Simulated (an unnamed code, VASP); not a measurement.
## Two plane-wave programs on InBiF2

```
In Bi F
1.0
     5.25900    0.00000    0.00000
    -2.62950    4.55443    0.00000
     0.00000    0.00000   33.81333
In Bi F
1 1 2
Cartesian
  0.0000 3.0363 16.2615
  2.6295 1.5181 15.7378
  0.0000 3.0363 18.3921
  2.6295 1.5181 13.5521
```

Alike in both runs: task single point; functional PBE; dispersion D3(BJ); k mesh 9 × 9 × 1; occupations gaussian, width 0.1 eV; no spin polarisation.

|  | VASP | unnamed code |
| --- | --- | --- |
| version | VASP 6.6.1 | unnamed code |
| potentials or method | VASP PAW PBE potentials, release 64 (In_d, Bi_d, F) | scalar-relativistic, plane waves, PAW |
| plane-wave cutoff (eV) | 520 | 420 |
| valence electrons in the cell | 42 | 42 |

```tsv
	VASP	unnamed code	unnamed code less VASP
gap on the k mesh at the Fermi level (eV)	none	none	-
rms of the force components (eV/Å)	0.940	0.980	+0.0403
work function, face that differs most (eV)	8.01	8.00	-0.015
```

Atom by atom the forces differ by 0.041 eV/Å (rms over components). A gap of «none» marks a metal or a gap that the smearing closes.

Caveats: spin-orbit coupling is left out, which moves the levels of the heavy elements.

Cost of the runs:

- unnamed code: 30 s of wall time on 1 thread of an Intel Xeon Platinum 8375C (Ice Lake), started by `dft run input.yaml --threads 1 --pin off --max-ram 3072MiB --backend cpu --events-out ev --progress --plain --runs-dir out`.

Each time is that of a single run on a host shared with other jobs, which can slow it. A time includes anything else that the run computed. The unnamed code was a development build.
